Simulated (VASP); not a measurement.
# Which face does Cd expose?, part 2 of 3

How do surface energy, work function and relaxation of Cd depend on the face?

VASP 6.6.1; PBE; plane waves and PAW (Cd).

So far. Step 3 (The bulk reference, job self-consistent run, k-mesh …): The run ends at a pressure of 0.63 GPa.

## (4) Surface relaxation, 8 atoms, face Cd(0001)

System of this step: Cd(0001). The cell holds 8 atoms: 8 Cd. Its edges and angles: a = 3.005 Å, b = 3.005 Å, c = 35.273 Å, α = 90.0°, β = 90.0°, γ = 60.0°. It derives from Cd. 8 layers of hcp Cd, cut at this functional's lattice. Vacuum lies along c.

All atoms relax at the fixed cell.

INCAR

```
SYSTEM = Cd
PREC = Normal
ENCUT = 320
EDIFF = 1E-05
NELM = 120
ISMEAR = 1
SIGMA = 0.15
LREAL = .FALSE.
ALGO = Fast
GGA = PE
NBANDS = 59
LORBIT = 11
LWAVE = .FALSE.
LCHARG = .FALSE.
KPAR = 4
IBRION = 2
NSW = 40
ISIF = 2
EDIFFG = -0.03
POTIM = 0.4
MAXMIX = 40
```

POSCAR

```
Cd
1.0
    3.0047528773      0.0000000000      0.0000000000
    1.5023764386      2.6021923238      0.0000000000
    0.0000000000      0.0000000000     35.2729909441
Cd
8
Direct
    0.6666666700      0.6666666700      0.2126272800
    0.0000000000      0.0000000000      0.2947337700
    0.6666666700      0.6666666700      0.3768402600
    0.0000000000      0.0000000000      0.4589467500
    0.6666666700      0.6666666700      0.5410532500
    0.0000000000      0.0000000000      0.6231597400
    0.6666666700      0.6666666700      0.7052662300
    0.0000000000      0.0000000000      0.7873727200
```

KPOINTS

```
Automatic mesh
0
Gamma
12 12 1
0 0 0
```

Potentials, in the order of the species: Cd (PBE family, release 64).

On the command line:

```bash
$ mpirun -np 4 vasp_std
```

Log:

```text
[banner, memory and clock lines left out]
running    4 mpi-ranks, on    1 nodes
 distrk:  each k-point on    1 cores,    4 groups
 distr:  one band on    1 cores,    1 groups

 POSCAR found type information on POSCAR Cd
 POSCAR found :  1 types and       8 ions
 LDA part: xc-table for (Slater+PW92), standard interpolation
 POSCAR, INCAR and KPOINTS ok, starting setup
 FFT: planning ... GRIDC
 FFT: planning ... GRID_SOFT
 FFT: planning ... GRID
 WAVECAR not read
 entering main loop
       N       E                     dE             d eps       ncg     rms          rms(c)
DAV:   1     0.553323037634E+03    0.55332E+03   -0.38564E+04  2442   0.104E+03
DAV:   2     0.111384967081E+02   -0.54218E+03   -0.52873E+03  2399   0.336E+02
DAV:   3    -0.605257000795E+01   -0.17191E+02   -0.17048E+02  2475   0.665E+01
DAV:   4    -0.615034426443E+01   -0.97774E-01   -0.97528E-01  2447   0.424E+00
DAV:   5    -0.615180383511E+01   -0.14596E-02   -0.14591E-02  2559   0.424E-01    0.841E+00
RMM:   6    -0.583598310866E+01    0.31582E+00   -0.96829E-01  2244   0.534E+00    0.693E+00
RMM:   7    -0.605396915087E+01   -0.21799E+00   -0.26375E-01  2249   0.192E+00    0.302E+00
RMM:   8    -0.687855192471E+01   -0.82458E+00   -0.42861E-01  2286   0.205E+00    0.390E+00
RMM:   9    -0.583181919793E+01    0.10467E+01   -0.20812E-01  2264   0.153E+00    0.711E-01
RMM:  10    -0.580586950827E+01    0.25950E-01   -0.62315E-03  2256   0.326E-01    0.321E-01
RMM:  11    -0.579972998137E+01    0.61395E-02   -0.68810E-04  2255   0.917E-02    0.186E-01
RMM:  12    -0.579794790414E+01    0.17821E-02   -0.71945E-04  2253   0.871E-02    0.465E-02
RMM:  13    -0.579787807362E+01    0.69831E-04   -0.14506E-04  2109   0.438E-02    0.159E-02
RMM:  14    -0.579786728760E+01    0.10786E-04   -0.19519E-05  1450   0.157E-02    0.743E-03
RMM:  15    -0.579787261625E+01   -0.53286E-05   -0.43729E-06  1309   0.741E-03
   1 F= -.57978726E+01 E0= -.57978608E+01  d E =-.579787E+01
 curvature:   0.00 expect dE= 0.000E+00 dE for cont linesearch  0.000E+00
 trial: gam= 0.00000 g(F)=  0.631E-04 g(S)=  0.000E+00 ort = 0.000E+00 (trialstep = 0.100E+01)
 search vector abs. value=  0.631E-04
 reached required accuracy - stopping structural energy minimisation
```

The job ended after 13 s (4 MPI ranks of Intel Xeon 6975P-C (Granite Rapids), shared host; peak memory 0.92 GiB; 45 s of CPU time).

From OUTCAR (step 4):

```text
  LATTYP: Found a hexagonal cell.
 ALAT       =     3.0047528772
 C/A-ratio  =    11.7390655356

 Subroutine GETGRP returns: Found 12 space group operations
 (whereof  6 operations were pure point group operations)

The static configuration has the point symmetry C_3v.
 The point group associated with its full space group is D_3d.

 Found     19 irreducible k-points:

   k-points           NKPTS =     19   k-points in BZ     NKDIM =     19   number of bands    NBANDS=     59

   dimension x,y,z NGX =    14 NGY =   14 NGZ =  160
   dimension x,y,z NGXF=    28 NGYF=   28 NGZF=  320

   ENCUT  =  320.0 eV  23.52 Ry    4.85 a.u.   4.38  4.38 51.45*2*pi/ulx,y,z

   NELECT =      96.0000    total number of electrons

 E-fermi :   0.5355

 k-point     1 :       0.0000    0.0000    0.0000
  band No.  band energies     occupation
    ...
     47      -4.4522      2.00000
     48      -3.4553      2.00000
     49      -2.0118      2.00000
     50      -0.8129      2.00000
     51       0.5273      1.09165
     52       1.9170     -0.00000
     53       3.1745     -0.00000
     54       4.0308      0.00000
     55       4.1442      0.00000
     56       5.4555      0.00000
    ...

 k-point     2 :       0.0833    0.0000    0.0000
  band No.  band energies     occupation
    ...
     46      -5.2213      2.00000
     47      -4.2915      2.00000
     48      -3.3247      2.00000
     49      -1.7788      2.00000
     50      -0.6172      2.00000
     51       0.7066     -0.06850
     52       2.0857     -0.00000
     53       3.3335     -0.00000
     54       4.1885      0.00000
     55       4.3037      0.00000
    ...

  Total        0.1509348      0.1509348      0.1405004     -0.0000000      0.0000000     -0.0000000
  in kB        0.8768180      0.8768180      0.8162020     -0.0000000      0.0000000     -0.0000000
  external PRESSURE =       0.8566126 kB  Pullay stress =       0.0000000 kB

  energy-cutoff  :      320.00
  volume of cell :      275.80
      direct lattice vectors                 reciprocal lattice vectors
     3.004752877  0.000000000  0.000000000     0.332806071 -0.192145675  0.000000000
     1.502376439  2.602192324  0.000000000     0.000000000  0.384291350  0.000000000
     0.000000000  0.000000000 35.272990944     0.000000000  0.000000000  0.028350304

 POSITION                                       TOTAL-FORCE (eV/Angst)
 -----------------------------------------------------------------------------------
      3.00475      1.73479      7.50000         0.000000      0.000000     -0.005192
      0.00000      0.00000     10.39614         0.000000     -0.000000      0.002040
      3.00475      1.73479     13.29228        -0.000000     -0.000000     -0.023440
      0.00000      0.00000     16.18842        -0.000000     -0.000000     -0.015394
      3.00475      1.73479     19.08457         0.000000      0.000000      0.015394
      0.00000      0.00000     21.98071        -0.000000     -0.000000      0.023440
      3.00475      1.73479     24.87685        -0.000000      0.000000     -0.002040
      0.00000      0.00000     27.77299         0.000000      0.000000      0.005192
 -----------------------------------------------------------------------------------
    total drift:                               -0.000008     -0.000005      0.000665

  FREE ENERGIE OF THE ION-ELECTRON SYSTEM (eV)
  ---------------------------------------------------
  free  energy   TOTEN  =        -5.7978726162 eV

  energy  without entropy=       -5.7978372552  energy(sigma->0) =       -5.79786083

 total charge
# of ion       s       p       d       tot
------------------------------------------
    1        0.538   0.269   9.462  10.269
    2        0.528   0.291   9.461  10.280
    3        0.526   0.291   9.462  10.279
    4        0.529   0.287   9.463  10.279
    5        0.529   0.287   9.463  10.279
    6        0.526   0.291   9.462  10.279
    7        0.528   0.291   9.461  10.280
    8        0.538   0.269   9.462  10.269
--------------------------------------------------
tot          4.242   2.276  75.695  82.213

[... 1 part as in an earlier step ...]

[... 7 further parts left out ...]
```

The run keeps the 12 symmetry operations of its start, so it cannot find a distortion of lower symmetry.

No atom moved by 0.005 Å in the relaxation.

Numbers from this step:

```
electronic cycles   : 15
electrons           : 96
free energy (TOTEN) : -5.798 eV
Fermi energy        : 0.5355 eV
```

The start already met the threshold, so nothing moved, which says little where the restoring forces are soft.

## (5) Vacuum level and density of states, 8 atoms, face Cd(0001)

A static run writes the electrostatic potential without exchange and correlation (LVHAR), which is flat in the vacuum and gives the level to count from. The dipole correction cancels the field that unlike faces would set up across the vacuum.

INCAR

```
SYSTEM = Cd
PREC = Normal
ENCUT = 320
EDIFF = 1E-06
NELM = 120
ISMEAR = 1
SIGMA = 0.15
LREAL = .FALSE.
ALGO = Fast
GGA = PE
NBANDS = 59
LORBIT = 11
LWAVE = .FALSE.
LCHARG = .TRUE.
KPAR = 4
IDIPOL = 3
LDIPOL = .TRUE.
DIPOL = 0.5 0.5 0.5
LVHAR = .TRUE.
LVACPOTAV = .TRUE.
NEDOS = 1500
```

POSCAR is that of step 4.

KPOINTS is that of step 4.

On the command line:

```bash
$ mpirun -np 4 vasp_std
```

Log:

```text
[... set-up lines as in an earlier step ...]
 entering main loop
       N       E                     dE             d eps       ncg     rms          rms(c)
[... 2 cycles as in an earlier step ...]
DAV:   3    -0.605257000808E+01   -0.17191E+02   -0.17048E+02  2475   0.665E+01
DAV:   4    -0.615034426459E+01   -0.97774E-01   -0.97528E-01  2447   0.424E+00
DAV:   5    -0.615180383505E+01   -0.14596E-02   -0.14591E-02  2559   0.424E-01    0.841E+00
RMM:   6    -0.583598310867E+01    0.31582E+00   -0.96829E-01  2401   0.534E+00    0.693E+00
RMM:   7    -0.605396854234E+01   -0.21799E+00   -0.26400E-01  2503   0.192E+00    0.302E+00
RMM:   8    -0.687813778633E+01   -0.82417E+00   -0.44183E-01  2679   0.206E+00    0.389E+00
RMM:   9    -0.583154640400E+01    0.10466E+01   -0.20923E-01  2604   0.152E+00    0.710E-01
RMM:  10    -0.580582374208E+01    0.25723E-01   -0.63785E-03  2473   0.327E-01    0.320E-01
RMM:  11    -0.579972202438E+01    0.61017E-02   -0.76241E-04  2507   0.923E-02    0.186E-01
RMM:  12    -0.579795087326E+01    0.17712E-02   -0.72623E-04  2550   0.867E-02    0.474E-02
RMM:  13    -0.579787874340E+01    0.72130E-04   -0.15650E-04  2553   0.448E-02    0.159E-02
RMM:  14    -0.579786704423E+01    0.11699E-04   -0.19495E-05  2453   0.157E-02    0.755E-03
RMM:  15    -0.579787244678E+01   -0.54026E-05   -0.47466E-06  1767   0.753E-03    0.290E-03
RMM:  16    -0.579787980714E+01   -0.73604E-05   -0.18998E-06  1720   0.435E-03    0.211E-03
RMM:  17    -0.579788421257E+01   -0.44054E-05   -0.68184E-07  1628   0.244E-03    0.180E-03
RMM:  18    -0.579788788630E+01   -0.36737E-05   -0.60626E-07  1500   0.181E-03    0.145E-03
RMM:  19    -0.579788879427E+01   -0.90798E-06   -0.72039E-08   729   0.934E-04
 -----------------------------------------------------------------------------
|                                                                             |
|           W    W    AA    RRRRR   N    N  II  N    N   GGGG   !!!           |
|           W    W   A  A   R    R  NN   N  II  NN   N  G    G  !!!           |
|           W    W  A    A  R    R  N N  N  II  N N  N  G       !!!           |
|           W WW W  AAAAAA  RRRRR   N  N N  II  N  N N  G  GGG   !            |
|           WW  WW  A    A  R   R   N   NN  II  N   NN  G    G                |
|           W    W  A    A  R    R  N    N  II  N    N   GGGG   !!!           |
|                                                                             |
|     Did not find any points to average over, which means that no vacuum     |
|     field-free region was found. Please increase the size of  your cell     |
|     in the dimension of the dipole correction to obtain accurate            |
|     workfunction values.                                                    |
|                                                                             |
 -----------------------------------------------------------------------------

   1 F= -.57978888E+01 E0= -.57978762E+01  d E =-.376764E-04
```

Wall time 19 s (4 MPI ranks); peak memory 0.93 GiB.

Parts of OUTCAR (step 5):

```text
   NELECT =      96.0000    total number of electrons

 dipolmoment           0.000000      0.000000      0.000011 electrons x Angstroem

 E-fermi :   0.5397

 k-point     1 :       0.0000    0.0000    0.0000
  band No.  band energies     occupation
    ...
     47      -4.4478      2.00000
     48      -3.4509      2.00000
     49      -2.0075      2.00000
     50      -0.8087      2.00000
     51       0.5315      1.09275
     52       1.9217     -0.00000
     53       3.1837     -0.00000
     54       4.0575      0.00000
     55       4.1337      0.00000
     56       5.4593      0.00000
    ...

  Total        0.1603935      0.1603935      0.1399328     -0.0000000      0.0000000      0.0000000
  in kB        0.9317660      0.9317660      0.8129050     -0.0000000      0.0000000      0.0000000
  external PRESSURE =       0.8921457 kB  Pullay stress =       0.0000000 kB

 POSITION                                       TOTAL-FORCE (eV/Angst)
 -----------------------------------------------------------------------------------
      3.00475      1.73479      7.50000         0.000000      0.000000     -0.005138
      0.00000      0.00000     10.39614        -0.000000     -0.000000      0.003006
      3.00475      1.73479     13.29228         0.000000      0.000000     -0.022856
      0.00000      0.00000     16.18842         0.000000      0.000000     -0.015206
      3.00475      1.73479     19.08457        -0.000000     -0.000000      0.015206
      0.00000      0.00000     21.98071        -0.000000     -0.000000      0.022856
      3.00475      1.73479     24.87685         0.000000      0.000000     -0.003006
      0.00000      0.00000     27.77299        -0.000000     -0.000000      0.005138
 -----------------------------------------------------------------------------------
    total drift:                               -0.000008     -0.000005      0.001428

  FREE ENERGIE OF THE ION-ELECTRON SYSTEM (eV)
  ---------------------------------------------------
  free  energy   TOTEN  =        -5.7978887943 eV

  energy  without entropy=       -5.7978511179  energy(sigma->0) =       -5.79787624

 vacuum level on the upper side and lower side of the slab         4.260         4.260

[... 9 parts as in an earlier step ...]

[... 8 further parts left out ...]
```

Numbers from this step:

```yaml
electronic_cycles: 19
fermi_energy: 0.5397 eV
dipole_moment: 0, 0, 1.10e-5 e·Å
vacuum_levels: 4.26, 4.26 eV
work_functions_of_the_upper_and_lower_face: 3.720, 3.720 eV
```

The planar average of the electrostatic potential oscillates, so the rows of the table below give means over windows of 2.87 Å about each position, cut where the curve ends. Its maxima inside the range that stand out by 2 % of the span (Å: eV): 8.9: 1.45, 11.8: 1.41, 14.8: 1.39, 17.6: 1.37, 20.5: 1.39, 23.5: 1.41, 26.3: 1.45. Its minima: 7.5: -6.44, 10.4: -6.63, 13.3: -6.64, 16.2: -6.73, 19.1: -6.73, 21.9: -6.64, 24.9: -6.63, 27.8: -6.44.

Zero at the Fermi level. Table of planar average of the electrostatic potential by height; means over each step:

height (Å), planar average of the electrostatic potential (eV) and a bar from the least value:
```
     1.44       3.73 ##############################
     4.30       3.65 ##############################
     7.17      -2.39 ##
    10.04      -2.77 
    12.91      -2.79 
    15.78      -2.86 
    18.65      -2.86 
    21.52      -2.80 
    24.39      -2.77 
    27.26      -2.65 #
    30.13       3.08 ###########################
    33.00       3.73 ##############################
```

Density of states in the PAW spheres, an atom over height of the layer and energy from the Fermi level.

Ten even steps from '_' (0.002 states/eV) to '@' (0.267 states/eV), each cell a mean:
```
%%%%@@@@@@@@%%%%
----========----
------....------
++++++++++++++++
**##++####++##**
==++**++++**++==
++==++====++==++
++====++++====++
==++==++++==++==
++++**++++**++++
====++++++++====
++============++
----::::::::----
++++++====++++++
------====------
--::::::::::::--
----::----::----
----========----
::::::::::::::::
..::::....::::..
..::..::::..::..
__............__
```
Columns: height of the layer (Å) from 7.5 to 27.8; rows upwards: energy from the Fermi level (eV) from -7.9 to 0.5.

Valence density in the ca plane at fractional y = 0.000, with atoms of Cd within 0.2 Å of it. It is the smooth field of the valence electrons, not physical close to the nuclei.

Ten steps, logarithmic in the rise over the least value, from '0' (0.0 e/Å³) to '9' (8.6 e/Å³), each cell a mean:
```
74211222111258997421122211125899731000000000
52112232211246765211223221124676521000000000
22112343321123432211234332112343210000000000
21112454321112222111245432111222210000000000
21112444321122322111244432112232210000000000
32112333211134553211233321113455321000000000
63211222211247886321122221125788631000000000
74211222111368997421122211136899741000000000
```
Columns run along c (16.0 Å, from fractional 0.48 to 0.93 of the cell), rows up along a (3.0 Å). Atoms in or near the plane, at fractional coordinates: Cd at (0.62, 0.00), Cd at (0.79, 0.00).

The map of layer states is cut here 0.5 eV above the Fermi level, so it leaves out the states above that.

The vacuum level lies 3.72 eV above the Fermi level at the upper face; both faces agree, as the slab has next to no dipole.

The program found no field-free point at its default tolerance, but its printed level agrees with the flat part of the planar average.

On this mesh the fine structure of the density of states is sampling noise, and high empty states may be cut by the number of bands.

[end of part 2 of 3]

[Lines on the potential files, build, host, timing and source positions are cut from VASP's logs without a mark.]

[Logs are printed without paths, hosts, clocks, repeated set-up lines and the standing remarks that a program may print on its own settings, such as how far it seeks lower states.]

[Hosts, paths, dates, database ids (printed as entryN), source tags and the programs' standing remarks are cut or masked in the printed files.]

[Runs that stopped without an error message from VASP are left out.]

[In band tables of VASP the shares of atoms and orbitals are scaled to a sum of 1 inside the atoms' spheres.]
